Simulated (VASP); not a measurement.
Input:

```yaml
crystal:
  lattice:
    - [4.40221, 0.00000, 0.00000]
    - [0.00000, 4.40221, 0.00000]
    - [0.00000, 0.00000, 4.40221]
  atoms:
    - { symbol: Fe, position: [0.85657, 0.64311, 0.37553] }
    - { symbol: Fe, position: [0.61688, 0.36362, 0.88092] }
    - { symbol: Fe, position: [0.38244, 0.86937, 0.64406] }
    - { symbol: Fe, position: [0.12853, 0.12465, 0.13082] }
    - { symbol: Si, position: [0.16160, 0.33349, 0.65699] }
    - { symbol: Si, position: [0.35251, 0.67188, 0.14825] }
    - { symbol: Si, position: [0.65393, 0.15676, 0.32942] }
    - { symbol: Si, position: [0.84753, 0.83711, 0.83401] }
```

Level of theory: PBE GGA, VASP's PBE PAW potentials (set 64) (plane waves; VASP). Numerical set-up: 300 eV cut-off, 3×3×3 Γ-centred mesh, Fermi-Dirac smearing of 0.14 eV, potentials Fe Si.

At this cut-off the stress carries a Pulay error, which pulls relaxed volumes low.

### Question
Estimate the energy per atom (σ→0), pressure, largest force.

### Answer

* **energy per atom (σ→0)**: -7283 meV/atom
* **pressure**: 119.8 kbar
* **largest force**: 2.368 eV/Å

Only differences to runs with the same potentials and settings are physical.

The structure comes from a computed database's FeSi entry; how it stands against other phases isn't given here. The cell was not relaxed at this level, atoms are displaced from their ideal sites. The k-mesh is coarse (spacing up to 0.48 per Å, 2π included), so the numbers may not be converged in it. The run is not spin-polarised, so no magnetic state was tried.
